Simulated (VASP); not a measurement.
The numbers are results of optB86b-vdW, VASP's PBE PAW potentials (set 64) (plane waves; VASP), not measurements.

Input for VASP

POSCAR:
```
Yb
1
    0.0000000000     2.6240713557     2.6240713557
    2.6240713557     0.0000000000     2.6240713557
    2.6240713557     2.6240713557     0.0000000000
Yb
1
Direct
  0.0000000000   0.0000000000   0.0000000000
```

INCAR:
```
AGGAC=0.0
ALGO=Normal
EDIFF=1E-7
ENCUT=520
GGA=MK
ISIF=2
ISMEAR=0
LASPH=.True.
LCHARG=.False.
LMAXMIX=6
LREAL=.False.
LUSE_VDW=.True.
LWAVE=.False.
NELM=100
PARAM1=0.1234
PARAM2=1.0
PREC=Accurate
SIGMA=0.05
SYSTEM=Yb
```

File KPOINTS:
```
Automatic mesh
0
Gamma
9 9 9
0 0 0
```

POTCAR, in this order: Yb_2 (PBE.64 set). Program: vasp_std.

Question: What will the output report for the number of irreducible k-points (NKPTS), largest plane-wave count, number of space-group operations, FFT grid (NGX, NGY, NGZ)?

Answer: 
```json
{
 "number of irreducible k-points (NKPTS)": "35",
 "largest_plane_wave_count": "984",
 "number_of_space_group_operations": "48",
 "FFT grid (NGX, NGY, NGZ)": "28 × 28 × 28"
}
```

The compound is Yb in the fcc structure. This cell is one point of a volume scan, at 0.97 of the reference volume. The 4f electrons are frozen in the core of the lanthanide potential, so the 4f levels are missing from the bands. In divalent Yb this shell is full and carries no magnetic moment.
